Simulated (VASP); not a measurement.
Here is the system:

```yaml
crystal:
  lattice:
    - [-1.61023, 1.64309, 2.53342]
    - [1.61023, -1.64309, 2.53342]
    - [1.61023, 1.64309, -2.53342]
  atoms:
    - { symbol: In, position: [0.00000, 0.00000, 0.00000] }
```

All values below come from PBE GGA, VASP's PBE PAW potentials (set 64) (plane waves; VASP). Run with 480 eV cut-off, 14×14×14 Γ-centred mesh, first-order Methfessel-Paxton smearing of 0.10 eV, potentials In_d.

Unless said otherwise, spin-orbit coupling is left out, though it shifts the bands of the heavy elements here.

### Question
Predict the energy per atom (σ→0), band gap (on the k-mesh) with the smallest direct gap where there is one.

### Answer

```
Property                                                     Value
------------------------  ----------------------------------------
band gap (on the k-mesh)  none (metal, semimetal or under 0.01 eV)
energy per atom (σ→0)                               -2.559 eV/atom
```

The absolute energy has meaning only against runs of the same code, potentials and settings.

The compound is In in the bct structure. This cell was strained or had an atom moved on purpose.
